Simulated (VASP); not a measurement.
Computed with LDA (Ceperley-Alder, Perdew-Zunger), VASP's LDA PAW potentials (set 64) (plane waves; VASP).

Input for VASP

File KPOINTS:
```
Automatic mesh
0
Gamma
8 8 6
0 0 0
```

### POSCAR
```
MnIr
1
    2.6950940000     0.0000000000     0.0000000000
    0.0000000000     2.6950940000     0.0000000000
    0.0000000000     0.0000000000     3.6018340000
Mn Ir
1 1
Direct
  0.5000000000   0.5000000000   0.5000000000
  0.0000000000   0.0000000000   0.0000000000
```

**INCAR**
```
SYSTEM  =  MnIr
PREC  =  Accurate; ENCUT  =  300; LREAL  =  .FALSE.
LASPH  =  .TRUE.
EDIFF  =  1E-6; NELM  =  100; ALGO  =  Normal
LMAXMIX  =  6
ISMEAR  =  -1; SIGMA  =  0.136
MAGMOM  =  4.0 0.0
ISPIN  =  2
ISIF  =  2
LWAVE  =  .FALSE.; LCHARG  =  .FALSE.; LORBIT  =  11
```

POTCAR, in this order: Mn_pv Ir (LDA.64 set). Program: vasp_std.

At this cut-off the stress carries a Pulay error, which pulls relaxed volumes low. The run is ferromagnetic: with one Mn per cell it can't hold the antiferromagnetic order that MnIr is known for. Unless said otherwise, spin-orbit coupling is left out, though it shifts the bands of the heavy elements here.

Question: Predict the energy per atom (σ→0), cell moment, pressure, band gap (on the k-mesh).

Answer: 
```
Property                                                    Result
------------------------  ----------------------------------------
energy per atom (σ→0)                              -10.281 eV/atom
cell moment                                                0.91 μB
band gap (on the k-mesh)  none (metal, semimetal or under 0.01 eV)
pressure                                                -21.92 GPa
```

**OSZICAR**
```
...
DAV:  10    -0.206443539053E+02    0.64969E-02   -0.10953E-02  4716   0.816E-01    0.422E-01
DAV:  11    -0.206434768724E+02    0.87703E-03   -0.86854E-04  4268   0.360E-01    0.148E-01
DAV:  12    -0.206434265448E+02    0.50328E-04   -0.42769E-04  5538   0.182E-01    0.350E-02
DAV:  13    -0.206434272934E+02   -0.74866E-06   -0.16503E-05  4292   0.438E-02    0.142E-02
DAV:  14    -0.206434287891E+02   -0.14956E-05   -0.20292E-06  2411   0.119E-02    0.103E-02
DAV:  15    -0.206434298994E+02   -0.11103E-05   -0.23129E-06  2363   0.127E-02    0.511E-03
DAV:  16    -0.206434302892E+02   -0.38981E-06   -0.11527E-06  2142   0.788E-03
   1 F= -.20643430E+02 E0= -.20562408E+02  d E =-.162045E+00  mag=     0.9100
```

The structure comes from a measured MnIr entry (P4/mmm) of the Crystallography Open Database, whose conditions weren't checked. The cell was scaled from the measured one and not relaxed at this level, so the pressure isn't that of the measured volume.
